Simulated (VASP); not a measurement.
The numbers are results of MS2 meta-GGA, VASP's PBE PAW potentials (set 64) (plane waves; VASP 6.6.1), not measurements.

A VASP calculation is set up with these files.

### INCAR
```
# general
SYSTEM =SnSe2
PREC   =Accurate
ENCUT  =520
LREAL  =.False.
LASPH  =.True.

# electronic loop
EDIFF  =1E-7
NELM   =100
ALGO   =Normal
LMAXMIX=4
LMIXTAU=.True.

# smearing
ISMEAR =0
SIGMA  =0.05

# functional
METAGGA=MS2

# ions
IBRION =2
NSW    =30
ISIF   =4
EDIFFG =-0.01

# output
LWAVE  =.False.
LCHARG =.False.
```

**POSCAR**
```
SnSe2
1
    1.9089755246    -3.3064428117     0.0000000000
    1.9089755246     3.3064428117     0.0000000000
    0.0000000000     0.0000000000     6.5824683189
Sn Se
1 2
Direct
  0.0000000000   0.0000000000   0.0000000000
  0.3333330000   0.6666670000   0.2381391304
  0.6666670000   0.3333330000   0.7618608696
```

File KPOINTS:
```
Automatic
0
G
 7 7 4
```

POTCAR, in this order: Sn_d Se (PBE.64 set). Program: vasp_std.

The run wrote:

OSZICAR:
```
       N       E                     dE             d eps       ncg     rms          rms(c)
DAV:   1     0.173316115610E+03    0.17332E+03   -0.11510E+04   954   0.158E+03
DAV:   2    -0.644975352989E+01   -0.17977E+03   -0.17745E+03  1002   0.367E+02
DAV:   3    -0.259905012407E+02   -0.19541E+02   -0.19007E+02  1249   0.115E+02
DAV:   4    -0.265517293687E+02   -0.56123E+00   -0.56051E+00  1137   0.208E+01
DAV:   5    -0.265648321195E+02   -0.13103E-01   -0.13101E-01  1493   0.326E+00    0.864E+00
DAV:   6    -0.176134643464E+02    0.89514E+01   -0.76444E+00   981   0.438E+01    0.395E+00
DAV:   7    -0.103478362525E+02    0.72656E+01   -0.58346E+00   958   0.227E+01    0.163E+00
DAV:   8    -0.103688452520E+02   -0.21009E-01   -0.58659E-01  1054   0.941E+00    0.152E+00
DAV:   9    -0.102994889814E+02    0.69356E-01   -0.42717E-01  1021   0.676E+00    0.893E-01
DAV:  10    -0.103168148346E+02   -0.17326E-01   -0.12245E-01   978   0.347E+00    0.319E-01
DAV:  11    -0.103345749422E+02   -0.17760E-01   -0.15752E-02  1052   0.150E+00    0.152E-01
DAV:  12    -0.103411304180E+02   -0.65555E-02   -0.21801E-02   960   0.178E+00    0.840E-02
DAV:  13    -0.103424113852E+02   -0.12810E-02   -0.57212E-03   983   0.810E-01    0.541E-02
DAV:  14    -0.103424949787E+02   -0.83594E-04   -0.12550E-03   971   0.530E-01    0.397E-02
DAV:  15    -0.103431170313E+02   -0.62205E-03   -0.62323E-04   989   0.390E-01    0.255E-02
DAV:  16    -0.103432054515E+02   -0.88420E-04   -0.48853E-04  1053   0.257E-01    0.128E-02
DAV:  17    -0.103432251122E+02   -0.19661E-04   -0.92346E-05  1022   0.127E-01    0.616E-03
DAV:  18    -0.103432326815E+02   -0.75693E-05   -0.49592E-06  1254   0.211E-02    0.493E-03
DAV:  19    -0.103432286665E+02    0.40150E-05   -0.20111E-06   995   0.178E-02    0.397E-03
DAV:  20    -0.103432331025E+02   -0.44361E-05   -0.29107E-06  1034   0.170E-02    0.200E-03
DAV:  21    -0.103432315395E+02    0.15630E-05   -0.42905E-07  1050   0.615E-03    0.224E-03
DAV:  22    -0.103432322494E+02   -0.70986E-06   -0.66239E-09   518   0.853E-04    0.253E-03
DAV:  23    -0.103432318656E+02    0.38376E-06   -0.10648E-07   756   0.420E-03    0.958E-04
DAV:  24    -0.103432309133E+02    0.95236E-06   -0.54607E-08   495   0.295E-03    0.330E-04
DAV:  25    -0.103432308875E+02    0.25800E-07   -0.48489E-09   488   0.789E-04
   1 F= -.10343231E+02 E0= -.10343231E+02  d E =-.103432E+02
       N       E                     dE             d eps       ncg     rms          rms(c)
DAV:   1    -0.103435136638E+02   -0.28275E-03   -0.77966E-03  1004   0.648E-01    0.754E-02
DAV:   2    -0.103433063476E+02    0.20732E-03   -0.53985E-04  1151   0.305E-01    0.445E-02
DAV:   3    -0.103432848420E+02    0.21506E-04   -0.20237E-04  1066   0.191E-01    0.179E-02
DAV:   4    -0.103432835257E+02    0.13163E-05   -0.84493E-05   976   0.823E-02    0.692E-03
DAV:   5    -0.103432966184E+02   -0.13093E-04   -0.46032E-05   957   0.613E-02    0.331E-03
DAV:   6    -0.103433009757E+02   -0.43573E-05   -0.45526E-06   998   0.199E-02    0.153E-03
DAV:   7    -0.103433013386E+02   -0.36281E-06   -0.53384E-07  1252   0.779E-03    0.623E-04
DAV:   8    -0.103433012106E+02    0.12799E-06   -0.95376E-08   779   0.547E-03    0.387E-04
DAV:   9    -0.103433016133E+02   -0.40270E-06   -0.21248E-08   497   0.230E-03    0.186E-04
DAV:  10    -0.103433015480E+02    0.65253E-07   -0.13120E-08   509   0.211E-03
   2 F= -.10343302E+02 E0= -.10343302E+02  d E =-.706605E-04
```

OUTCAR:
```
------------------------ aborting loop because EDIFF is reached ----------------------------------------
  FORCE on cell =-STRESS in cart. coord.  units (eV):
  Direction    XX          YY          ZZ          XY          YZ          ZX
  --------------------------------------------------------------------------------------
  Total       -0.0417815     -0.0417815      0.0003530      0.0000000      0.0000000      0.0000000
  in kB       -0.8055914     -0.8055915      0.0068053      0.0000000      0.0000000      0.0000000
  external PRESSURE =      -0.5347925 kB  Pullay stress =       0.0000000 kB
  volume of cell :       83.10
      direct lattice vectors                 reciprocal lattice vectors
     1.907984221 -3.304725823 -0.000000000     0.262056675 -0.151298482 -0.000000000
     1.907984221  3.304725823  0.000000000     0.262056675  0.151298482  0.000000000
    -0.000000000 -0.000000000  6.589310010     0.000000000 -0.000000000  0.151760958
 POSITION                                       TOTAL-FORCE (eV/Angst)
 -----------------------------------------------------------------------------------
      3.81597      0.00000      0.00000         0.000000     -0.000000      0.000000
      1.90798      1.10158      1.56930         0.000000     -0.000000     -0.008156
      1.90798     -1.10158      5.02001        -0.000000      0.000000      0.008156
 -----------------------------------------------------------------------------------
    total drift:                                0.000000      0.000000     -0.000000
  FREE ENERGIE OF THE ION-ELECTRON SYSTEM (eV)
  ---------------------------------------------------
  free  energy   TOTEN  =       -10.3433015480 eV

  energy  without entropy=      -10.3433015480  energy(sigma->0) =      -10.34330155

 reached required accuracy - stopping structural energy minimisation
```
(Selected blocks of OUTCAR.)

File CONTCAR:
```
SnSe2
   1.00000000000000
     1.9079842211055740   -3.3047258231505521   -0.0000000000000000
     1.9079842211055740    3.3047258231505521    0.0000000000000000
    -0.0000000000000000   -0.0000000000000000    6.5893100104429303
  Sn              Se
     1     2
Direct
     1.0000000000000000    1.0000000000000000    0.0000000000000000
     0.3333330000000032    0.6666669999999968    0.2381581499665493
     0.6666669999999968    0.3333330000000032    0.7618418500334507
```

**OUTCAR**
```
 val. band max:        3.1239894805   @ k =   0.1429  -0.0000   0.2500

 cond. band min:       4.2571433131   @ k =   0.0000   0.4286   0.2500


 Fermi energy:         3.4017786470

 k-point     1 :       0.0000    0.0000    0.0000
  band No.  band energies     occupation
      1     -18.3357      2.00000
      2     -18.3355      2.00000
      3     -18.2428      2.00000
      4     -18.2420      2.00000
      5     -18.2418      2.00000
      6     -10.7786      2.00000
      7      -9.2584      2.00000
      8      -2.7068      2.00000
      9       2.5704      2.00000
     10       2.5704      2.00000
     11       2.7208      2.00000
     12       2.9578      2.00000
     13       2.9578      2.00000
     14       4.7226      0.00000
     15       6.5727      0.00000
     16       8.0866      0.00000
     17       8.0866      0.00000

 k-point     2 :       0.1429   -0.0000    0.0000
  band No.  band energies     occupation
      1     -18.3462      2.00000
      2     -18.3309      2.00000
      3     -18.2455      2.00000
      4     -18.2387      2.00000
      5     -18.2367      2.00000
      6     -10.5792      2.00000
      7      -9.1227      2.00000
      8      -2.6952      2.00000
      9       1.0385      2.00000
     10       1.9781      2.00000
     11       2.0067      2.00000
     12       2.7858      2.00000
     13       3.1142      2.00000
     14       5.6672      0.00000
     15       7.2034      0.00000
     16       8.1005      0.00000
     17       8.4896      0.00000

 k-point     3 :       0.2857   -0.0000    0.0000
  band No.  band energies     occupation
      1     -18.3714      2.00000
      2     -18.3227      2.00000
      3     -18.2533      2.00000
      4     -18.2292      2.00000
      5     -18.2226      2.00000
      6     -10.0290      2.00000
      7      -8.8242      2.00000
      8      -3.0003      2.00000
      9      -0.5003      2.00000
     10       0.7433      2.00000
     11       1.2229      2.00000
...
```

Unless said otherwise, spin-orbit coupling is left out, though it shifts the bands of the heavy elements here.

The compound is SnSe2 in the 1T layered structure. This run relaxes the ions and the cell's shape at fixed volume. MS2 lacks long-range dispersion, so the spacing between the layers isn't reliable. The band edges are the extremes on the 7×7×4 mesh, which misses the points M and L. Symmetry was kept, so distortions that lower it aren't found.
